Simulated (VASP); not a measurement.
Input of a VASP 6.6.1 run:

POSCAR

```
PtW3
1.0
    5.8688289225      0.0000000000      0.0000000000
   -2.9344144613      5.0825549373      0.0000000000
    0.0000000000      0.0000000000      5.7137906549
Pt W
2 6
Direct
    0.0000000000      0.0000000000      0.0000000000
    0.0000000000      0.0000000000      0.5000000000
    0.2600000000      0.0000000000      0.2500000000
    0.2600000000      0.2600000000      0.7500000000
    0.0000000000      0.2600000000      0.2500000000
    0.7400000000      0.0000000000      0.7500000000
    0.7400000000      0.7400000000      0.2500000000
    0.0000000000      0.7400000000      0.7500000000
```

Contents of INCAR.step1:

```
ALGO = Normal
EDIFF = 1E-4
ENCUT = 520
GGA = PE
ISMEAR = 0
LASPH = T
LCHARG = F
LREAL = F
LWAVE = T
NBANDS = 62
NELM = 100
PREC = Accurate
SIGMA = 0.1
```

The input INCAR.step2:

```
ALGO = Normal
EDIFF = 1E-6
ENCUT = 520
ISIF = 2
ISMEAR = 0
ISTART = 1
LASPH = T
LCHARG = F
LMIXTAU = T
LREAL = F
LWAVE = F
METAGGA = R2SCAN
NBANDS = 62
NELM = 100
PREC = Accurate
SIGMA = 0.1
```

File KPOINTS:

```
k-points
0
Gamma
  6 6 4
```

Potentials or basis: VASP PAW PBE potentials, release 64 (Pt, W_sv).

Launch:

```console
$ cat potpaw_PBE.64/Pt/POTCAR potpaw_PBE.64/W_sv/POTCAR > POTCAR
$ cp INCAR.step1 INCAR
$ mpirun -np 1 vasp_std > vasp.out
$ cp INCAR.step2 INCAR
$ mpirun -np 1 vasp_std > vasp.out
```

Question: Estimate the pressure.

Answer: 111.9 GPa.

Question: What does it give for the band gap on the k mesh?

Answer: None (metal or under the smearing width).

Question: What does it give for the largest force?

Answer: 23.565 eV/Å.

Stress tensor (GPa, compression positive):
```
 80.38   0.00   0.00
  0.00  80.38   0.00
  0.00   0.00 174.79
```

Caveat: the pressure on the cell as given is tens of GPa; the PAW data sets were made with another functional, which shifts forces and pressure a little. The run has no spin-orbit coupling, so splittings on Pt, W are missing.

The r2SCAN single point behind this (8 atoms in its input) took 12 min on one MPI rank of Intel Xeon Platinum 8259CL (Skylake/Cascade Lake). The host was shared with other jobs, which can slow a run.
